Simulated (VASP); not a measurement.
# P₄: training a force field on the fly

P₄, molecule in box, 4 atoms in the cell. PBE, machine-learned force field trained on the fly; PAW potentials P (PBE set).

## Input

INCAR.step1:
```
ALGO = Fast
ANDERSEN_PROB = 0.1
EDIFF = 1E-5
ENCUT = 260
IBRION = 0
ISIF = 2
ISMEAR = 0
ISYM = 0
LCHARG = False
LREAL = False
LWAVE = False
MDALGO = 1
ML_CTIFOR = 1E-6
ML_ICRITERIA = 0
ML_LMLFF = True
ML_MODE = train
ML_NMDINT = 1
ML_WTSIF = 1E-10
NELM = 100
NELMIN = 4
NSW = 160
POTIM = 0.7
PREC = Normal
RANDOM_SEED = 476315 0 0
SIGMA = 0.05
TEBEG = 300
```

INCAR.step2:
```
ALGO = Fast
EDIFF = 1E-5
ENCUT = 260
IBRION = 0
ISIF = 2
ISMEAR = 0
ISYM = 0
LANGEVIN_GAMMA = 10
LCHARG = False
LREAL = False
LWAVE = False
MDALGO = 3
ML_CTIFOR = 0.02
ML_LMLFF = True
ML_MODE = train
ML_NMDINT = 2
ML_WTSIF = 1E-10
NELM = 100
NELMIN = 4
NSW = 2500
POTIM = 0.7
PREC = Normal
RANDOM_SEED = 869560 0 0
SIGMA = 0.05
TEBEG = 180
TEEND = 375
```

INCAR.step3:
```
ALGO = Fast
EDIFF = 1E-5
ENCUT = 260
ISMEAR = 0
ISYM = 0
LCHARG = False
LREAL = False
LWAVE = False
ML_LMLFF = True
ML_MODE = refit
NELM = 100
NELMIN = 4
PREC = Normal
SIGMA = 0.05
```

INCAR.step4:
```
ENCUT = 260
IBRION = -1
ISMEAR = 0
ISYM = 0
LCHARG = False
LWAVE = False
ML_LMLFF = True
ML_MODE = run
NSW = 0
NWRITE = 2
PREC = Normal
SIGMA = 0.05
```

INCAR.step5:
```
ALGO = Fast
EDIFF = 1E-5
ENCUT = 260
ISMEAR = 0
ISYM = 0
LCHARG = False
LREAL = False
LWAVE = False
NELM = 100
NELMIN = 4
PREC = Normal
SIGMA = 0.05
```

INCAR.step6:
```
EDIFFG = -2E-4
ENCUT = 260
IBRION = 2
ISIF = 2
ISMEAR = 0
ISYM = 0
LCHARG = False
LWAVE = False
ML_LMLFF = True
ML_MODE = run
NSW = 300
NWRITE = 0
PREC = Normal
SIGMA = 0.05
```

INCAR.step9, as INCAR.step6 but for:
```
- EDIFFG = -2E-4
- IBRION = 2
- ISIF = 2
- NSW = 300
+ IBRION = 5
+ NFREE = 2
+ NSW = 1
+ POTIM = 0.01
```

KPOINTS:
```
k-points
0
Gamma
  1 1 1
```

POSCAR.step1:
```
P
1.0
    8.5000000000      0.0000000000      0.0000000000
    0.0000000000      8.5000000000      0.0000000000
    0.0000000000      0.0000000000      8.0000000000
P
4
Direct
    0.3811941200      0.4888117600      0.6168250000
    0.6188058800      0.5134941100      0.5163625000
    0.4447000000      0.3721411700      0.3831750000
    0.4211588200      0.6278588300      0.3912500000
```

Commands (each step's output is kept before the next begins):
```
cat potpaw_PBE.64/P/POTCAR > POTCAR
cp INCAR.step1 INCAR
cp POSCAR.step1 POSCAR
mpirun -np 4 vasp_gam > vasp.out
cp ML_ABN ../ML_AB
cp CONTCAR POSCAR
cp ../ML_AB ML_AB
cp INCAR.step2 INCAR
mpirun -np 4 vasp_gam > vasp.out
cp ML_ABN ../ML_AB
cp CONTCAR POSCAR
cp ../ML_AB ML_AB
cp INCAR.step3 INCAR
mpirun -np 4 vasp_gam > vasp.out
cp ML_FFN ../ML_FF
cp ../ML_FF ML_FF
rm ML_AB
cp INCAR.step4 INCAR
mpirun -np 4 vasp_gam > vasp.out
cp INCAR.step5 INCAR
mpirun -np 4 vasp_gam > vasp.out
cp INCAR.step6 INCAR
mpirun -np 4 vasp_gam > vasp.out
cp CONTCAR ../POSCAR.min
cp CONTCAR POSCAR
cp INCAR.step5 INCAR
mpirun -np 4 vasp_gam > vasp.out
cp INCAR.step4 INCAR
mpirun -np 4 vasp_gam > vasp.out
cp INCAR.step9 INCAR
mpirun -np 4 vasp_gam > vasp.out
# HESSEMAT: energy, positions and Cartesian Hessian from this step
cp HESSEMAT ../HESSEMAT
```

## Result

- Force error of the fit (eV/Å): 0.012
- Energy error of the fit (eV/atom): 0.0003

The training runs are MD at 180 to 375 K, 1.9 ps in all.

Between the relaxed minimum and a frame of the training run, the force field gives 0.018 eV and DFT 0.003 eV.

ML_LOGFILE.step1:
```
# STATUS This line describes the overall status of each step.
# STATUS
# STATUS nstep ..... MD time step or input structure counter
# STATUS state ..... One-word description of step action
# STATUS             - "accurate"  (1) : Errors are low, force field is used
# STATUS             - "threshold" (2) : Errors exceeded threshold, structure is sampled from ab initio
# STATUS             - "learning"  (3) : Stored configurations are used for training force field
# STATUS             - "critical"  (4) : Errors are high, ab initio sampling and learning is enforced
# STATUS             - "predict"   (5) : Force field is used in prediction mode only, no error checking
# STATUS             - "predfast"  (6) : Prediction mode only, no error checking, no error estimates
# STATUS             - "interval"  (7) : Errors exceeded threshold, but too close to last sampling (ML_NMDINT)
# STATUS is ........ Integer representation of above one-word description (integer in parenthesis)
# STATUS doabin .... Perform ab initio calculation (T/F)
# STATUS iff ....... Force field available (T/F, False after startup hints to possible convergence problems)
[... 34 lines left out ...]
BEEF                  157   2.18036274E-06   8.16326689E-04   4.30064793E-04   1.00000000E-06   3.54990481E-02   2.15570928E-02
BEEF                  158   2.20370072E-06   8.08761323E-04   4.21303325E-04   1.00000000E-06   3.38829221E-02   2.11040226E-02
BEEF                  159   2.20130074E-06   8.07414210E-04   4.21668972E-04   1.00000000E-06   3.37137049E-02   2.06513328E-02
BEEF                  160   2.26016274E-06   8.39065291E-04   4.32023231E-04   1.00000000E-06   3.36282753E-02   2.11418582E-02
ERR                   157   9.43895564E-05   7.89251124E-03   2.31119686E+00
ERR                   158   1.11255187E-04   7.42033035E-03   2.06306900E+00
ERR                   159   9.40718666E-05   7.60114045E-03   2.31615741E+00
ERR                   160   1.15401343E-04   7.37779270E-03   2.02776958E+00
```

ML_LOGFILE.step2:
```
# STATUS This line describes the overall status of each step.
# STATUS
# STATUS nstep ..... MD time step or input structure counter
# STATUS state ..... One-word description of step action
# STATUS             - "accurate"  (1) : Errors are low, force field is used
# STATUS             - "threshold" (2) : Errors exceeded threshold, structure is sampled from ab initio
# STATUS             - "learning"  (3) : Stored configurations are used for training force field
# STATUS             - "critical"  (4) : Errors are high, ab initio sampling and learning is enforced
# STATUS             - "predict"   (5) : Force field is used in prediction mode only, no error checking
# STATUS             - "predfast"  (6) : Prediction mode only, no error checking, no error estimates
# STATUS             - "interval"  (7) : Errors exceeded threshold, but too close to last sampling (ML_NMDINT)
# STATUS is ........ Integer representation of above one-word description (integer in parenthesis)
# STATUS doabin .... Perform ab initio calculation (T/F)
# STATUS iff ....... Force field available (T/F, False after startup hints to possible convergence problems)
[... 27 lines left out ...]
STATUS               2498  accurate  1      F      T      2498      2498
STATUS               2499  accurate  1      F      T      2499      2499
STATUS               2500  accurate  1      F      T      2500      2500
SPRSC                   0       160       160 P         22        22
BEEF                 2497   9.63237680E-06   1.24768528E-03   6.33750146E-04   2.00000000E-02   3.99016589E-02   2.31493667E-02
BEEF                 2498   9.52504433E-06   1.24444404E-03   6.29463366E-04   2.00000000E-02   3.96838977E-02   2.30674607E-02
BEEF                 2499   9.42093126E-06   1.24125694E-03   6.25329469E-04   2.00000000E-02   3.94404191E-02   2.29775986E-02
BEEF                 2500   9.31646674E-06   1.23966086E-03   6.22462047E-04   2.00000000E-02   3.92088232E-02   2.28978034E-02
ERR                     0   1.15653596E-04   7.39876665E-03   2.02803409E+00
```

ML_LOGFILE.step3:
```
# STATUS This line describes the overall status of each step.
# STATUS
# STATUS nstep ..... MD time step or input structure counter
# STATUS state ..... One-word description of step action
# STATUS             - "accurate"  (1) : Errors are low, force field is used
# STATUS             - "threshold" (2) : Errors exceeded threshold, structure is sampled from ab initio
# STATUS             - "learning"  (3) : Stored configurations are used for training force field
# STATUS             - "critical"  (4) : Errors are high, ab initio sampling and learning is enforced
# STATUS             - "predict"   (5) : Force field is used in prediction mode only, no error checking
# STATUS             - "predfast"  (6) : Prediction mode only, no error checking, no error estimates
# STATUS             - "interval"  (7) : Errors exceeded threshold, but too close to last sampling (ML_NMDINT)
# STATUS is ........ Integer representation of above one-word description (integer in parenthesis)
# STATUS doabin .... Perform ab initio calculation (T/F)
# STATUS iff ....... Force field available (T/F, False after startup hints to possible convergence problems)
[... 19 lines left out ...]
# BEEF bee_max_stress ... Bayesian error estimate of stresses (max) (kB)
# BEEF bee_ave_stress ... Bayesian error estimate of stresses (average) (kB)
# BEEF              nstep       bee_energy    bee_max_force    bee_ave_force        threshold   bee_max_stress   bee_ave_stress
# BEEF                  2                3                4                5                6                7                8
# SPRSC This line shows the results of sparsification regarding the number
# SPRSC of reference structures and local reference configurations.
# SPRSC
STATUS                  0  learning  3      T      F         0         0
STATUS                  1  accurate  1      F      T         1         1
SPRSC                   0       160       160 P         22        22
ERR                     0   3.40422960E-04   1.18833510E-02   6.68655847E-02
```

Limits: the refit leaves out ML_WTSIF, which the training sets, so it also fits the stress of the vacuum and its force errors grow; set it there too.

VASP 6.6.1 took 58 s on 4 cores (Intel Xeon Platinum 8488C (Sapphire Rapids)), a shared host.
